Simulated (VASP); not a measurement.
# Li16B (a cell with a defect) in VASP: further runs, part 3 of 3

VASP 6.6.1. The steps go on from the part before.

### Step 4. Molecular dynamics, PBE

INCAR reads:

```
SYSTEM = Li16B
PREC = Accurate
ENCUT = 520
EDIFF = 1E-5
ISMEAR = -1
SIGMA = 0.15
LREAL = Auto
LASPH = .TRUE.
NELM = 100
ALGO = Normal
ISIF = 2
LWAVE = .FALSE.
LCHARG = .FALSE.
GGA = PE
NBANDS = 40
IBRION = 0
NSW = 40
POTIM = 1.0
TEBEG = 1680.0
TEEND = 1680.0
ISYM = 0
NELMIN = 4
RANDOM_SEED = 175522 0 0
MDALGO = 2
SMASS = 0
```

KPOINTS reads:

```
regular mesh
0
G
  2 2 2
  0 0 0
```

POSCAR reads:

```
Li16B
1.0
    6.9800000000      0.0000000000      0.0000000000
    0.0000000000      6.9800000000      0.0000000000
    0.0000000000      0.0000000000      6.9800000000
Li B
16 1
Direct
    0.0415196500     -0.0043618100      0.1419418300
    0.4204349900      0.0758834200     -0.0623693300
    0.0106538800      0.4696639100      0.0572851100
    0.1072088900     -0.0524384600      0.5508793600
    0.3006662700      0.2262069500      0.2959764200
    0.4483767200      0.5023704100     -0.0226861700
    0.4833091800     -0.0257986500      0.5816254700
    0.6734800800      0.2823525500      0.2162150200
   -0.1787545300      0.7559347300      0.3434973000
    0.2775205100      0.6656104000      0.2753177400
    0.1578637300      0.5138581000      0.6396965200
    0.8159267100      0.3884481300      0.5094155500
    0.6629154200      0.8306405700      0.0408285100
    0.8021110800      0.0934470000      0.8331745500
    0.1696092800      0.7035683100      0.8803868400
    0.8278119200      0.6427246700      0.8073029800
    0.1106308200      0.2047643300     -0.0611856900
```

Potentials or basis: VASP PAW PBE potentials, release 64 (Li_sv, B).

Run with:

```bash
$ cat potpaw_PBE.64/Li_sv/POTCAR potpaw_PBE.64/B/POTCAR > POTCAR
$ mpirun -np 1 vasp_std > vasp.out
```

OUTCAR:

```text
SYSTEM = Li16B
   PREC = Accurate
   ENCUT = 520
   EDIFF = 1E-5
   ISMEAR = -1
   LREAL = Auto
   LASPH = .TRUE.
   NELM = 100
   ISIF = 2
   GGA = PE
   IBRION = 0
   NSW = 40
   POTIM = 1.0
   TEBEG = 1680.0
   ISYM = 0
   NELMIN = 4

 ion  position               nearest neighbor table
   1  0.042  0.996  0.142-  17 2.09
   2  0.420  0.076  0.938-  17 2.34  13 2.51
   3  0.011  0.470  0.057-  17 2.14  15 2.33  16 2.48
   4  0.107  0.948  0.551-
   5  0.301  0.226  0.296-
   6  0.448  0.502  0.977-  15 2.49
   7  0.483  0.974  0.582-
   8  0.673  0.282  0.216-  12 2.39
   9  0.821  0.756  0.343-  13 2.44
  10  0.278  0.666  0.275-
  11  0.158  0.514  0.640-  15 2.14
  12  0.816  0.388  0.509-   8 2.39
  13  0.663  0.831  0.041-  16 2.39   9 2.44   2 2.51  14 2.53
  14  0.802  0.093  0.833-  13 2.53
  15  0.170  0.704  0.880-  11 2.14   3 2.33  16 2.48   6 2.49
  16  0.828  0.643  0.807-  13 2.39  15 2.48   3 2.48
  17  0.111  0.205  0.939-   1 2.09   3 2.14   2 2.34

IMPORTANT INFORMATION: All symmetrisations will be switched off!
NOSYMM: (Re-)initialisation of all symmetry stuff for point group C_1.

----------------------------------------------------------------------------------------

                                     Primitive cell

  volume of cell :     340.0684

  direct lattice vectors                    reciprocal lattice vectors
     6.980000000  0.000000000  0.000000000     0.143266476  0.000000000  0.000000000
     0.000000000  6.980000000  0.000000000     0.000000000  0.143266476  0.000000000
     0.000000000  0.000000000  6.980000000     0.000000000  0.000000000  0.143266476

  length of vectors
     6.980000000  6.980000000  6.980000000     0.143266476  0.143266476  0.143266476

[... 140 lines left out ...]
  ---------------------------------------------------
  free energy    TOTEN  =       -32.00548057 eV

  energy without entropy =      -31.53078879  energy(sigma->0) =      -31.76813468

------------------------ aborting loop because EDIFF is reached ----------------------------------------

  FORCE on cell =-STRESS in cart. coord.  units (eV):
  Direction    XX          YY          ZZ          XY          YZ          ZX
  --------------------------------------------------------------------------------------
  -------------------------------------------------------------------------------------
  Total        1.1608534     -1.7780428      3.9965146      0.6482787      0.7584099      0.0165754
  in kB        5.4691735     -8.3769615     18.8289335      3.0542606      3.5731259      0.0780921
  external PRESSURE =       5.3070485 kB  Pullay stress =       0.0000000 kB
[... 160 lines left out ...]
  ENERGY OF THE ELECTRON-ION-THERMOSTAT SYSTEM (eV)
  ---------------------------------------------------
% ion-electron   TOTEN  =       -32.051369  see above
  kinetic energy EKIN   =         3.519059
  kin. lattice  EKIN_LAT=         0.000000  (temperature 1701.53 K)
  nose potential ES     =         0.000837
  nose kinetic   EPS    =         0.000007
  ---------------------------------------------------
  total energy   ETOTAL =       -28.531467 eV

[... ionic steps 4 to 37 ...]

--------------------------------------- Ionic step       38  -------------------------------------------

 number of electron      50.9999997 magnetization

------------------------ aborting loop because EDIFF is reached ----------------------------------------
[... 117 lines left out ...]
--------------------------------------- Ionic step       40  -------------------------------------------

 number of electron      51.0000009 magnetization

 Free energy of the ion-electron system (eV)
  ---------------------------------------------------
  ext. energy  EPLUGINS =         0.00000000
  ---------------------------------------------------
  free energy    TOTEN  =       -32.43609987 eV

  energy without entropy =      -31.90138461  energy(sigma->0) =      -32.16874224

 E-fermi :   0.5435     XC(G=0):  -7.0609

 val. band max:        0.5300761688   @ k =   0.0000   0.0000   0.0000
 cond. band min:       0.5791161349   @ k =   0.0000   0.5000   0.5000
 fundamental gap:      0.0490399661
 Fermi energy:         0.5434590643

 k-point     1 :       0.0000    0.0000    0.0000
  band No.  band energies     occupation
      1     -46.5649      2.00000
      2     -46.5483      2.00000
      3     -46.4326      2.00000
      4     -46.4238      2.00000
      5     -46.3095      2.00000
      6     -46.2759      2.00000
[... 309 lines left out ...]
     36       3.3583      0.00000
     37       3.6857      0.00000
 [bands above 37 left out]

------------------------ aborting loop because EDIFF is reached ----------------------------------------

  FORCE on cell =-STRESS in cart. coord.  units (eV):
  Direction    XX          YY          ZZ          XY          YZ          ZX
  --------------------------------------------------------------------------------------
  -------------------------------------------------------------------------------------
  Total       -2.4589100      1.9138813      1.8081978     -0.1820678      1.8811215     -0.7503993
  in kB      -11.5847575      9.0169425      8.5190318     -0.8577831      8.8626004     -3.5353853
  external PRESSURE =       1.9837390 kB  Pullay stress =       0.0000000 kB
[... 38 lines left out ...]
  ENERGY OF THE ELECTRON-ION-THERMOSTAT SYSTEM (eV)
  ---------------------------------------------------
% ion-electron   TOTEN  =       -32.436100  see above
  kinetic energy EKIN   =         3.413159
  kin. lattice  EKIN_LAT=         0.000000  (temperature 1650.33 K)
  nose potential ES     =         0.453751
  nose kinetic   EPS    =         0.041123
  ---------------------------------------------------
  total energy   ETOTAL =       -28.528066 eV
```

OSZICAR:

```text
N       E                     dE             d eps       ncg     rms          rms(c)
DAV:   1     0.307566695845E+03    0.30757E+03   -0.22429E+04   640   0.127E+03
DAV:   2     0.450985313563E+02   -0.26247E+03   -0.24553E+03   640   0.342E+02
DAV:   3    -0.169437863048E+02   -0.62042E+02   -0.60492E+02  1200   0.878E+01
[... 244 lines left out ...]
DAV:   1    -0.324340117212E+02    0.74146E-02   -0.17923E-02   752   0.493E+00    0.377E-02
DAV:   2    -0.324360362364E+02   -0.20245E-02   -0.18798E-02   656   0.869E-01    0.138E-02
DAV:   3    -0.324360988114E+02   -0.62575E-04   -0.56109E-04  1064   0.915E-02    0.956E-03
DAV:   4    -0.324360998677E+02   -0.10563E-05   -0.79840E-06   552   0.145E-02
     40 T=  1650. E= -.28528066E+02 F= -.32436100E+02 E0= -.32168742E+02  EK= 0.34132E+01 SP= 0.45E+00 SK= 0.41E-01
```

CONTCAR:

```text
Li16B
   1.00000000000000
     6.9800000000000004    0.0000000000000000    0.0000000000000000
     0.0000000000000000    6.9800000000000004    0.0000000000000000
     0.0000000000000000    0.0000000000000000    6.9800000000000004
  Li              B
    16     1
Direct
     0.0411435315307895    0.9781113219528540    0.1738834851223209
     0.3684298327142044    0.1135957329076577    0.9149386621406868
     0.0768967385136513    0.4967670751026447    0.1378430500011202
    -0.0632247133886736    1.0114494409849342    0.5688625560868891
     0.3498277258640274    0.2305680512704956    0.2648651749180203
     0.4411715462017128    0.4646091748314770    0.9643311172124018
[... 9 lines left out ...]
     0.7924081475872873    0.6200251951088541    0.7739660752000996
     0.1064290019710013    0.2487078402338783    0.9280236823903605

  0.65923175E-02  0.32915342E-02 -0.12444370E-01
 -0.56812457E-02  0.56034097E-04 -0.15504884E-01
  0.32050325E-02 -0.58482178E-02  0.10666583E-01
 -0.26556248E-01  0.16222479E-01  0.11637234E-01
 -0.59197880E-02  0.82102908E-02 -0.25825835E-01
 -0.21270864E-02 -0.54332813E-02 -0.67385108E-02
[... 9 lines left out ...]
 -0.56996061E-02  0.34993201E-02  0.55100375E-02
 -0.62197648E-02  0.14884247E-01 -0.49868514E-02

           1
   1.00000000000000
  0.53175501E-01 -0.12158877E-01 -0.12083700E-01  0.65296789E-01
  0.42087990E-01  0.97858289E+00  0.17210062E+00
  0.36761590E+00  0.11360376E+00  0.91271733E+00
  0.77355912E-01  0.49592922E+00  0.13937121E+00
  0.93297067E+00  0.13773578E-01  0.57052978E+00
  0.34897962E+00  0.23174431E+00  0.26116520E+00
  0.44086681E+00  0.46383077E+00  0.96336571E+00
[... 43 lines left out ...]
  0.00000000E+00  0.00000000E+00  0.00000000E+00
  0.00000000E+00  0.00000000E+00  0.00000000E+00
```

It took 22 min on 1 thread of AMD EPYC 9R45 (Zen 5), shared host; peak memory 0.51 GiB.

Caveat: the k mesh is coarse (spacing up to 0.45 Å⁻¹), so the values aren't converged; the cutoff is under 1.25 times the usual one of these potentials, so pressure, stress and relaxed cells hold a basis-set (Pulay) error.
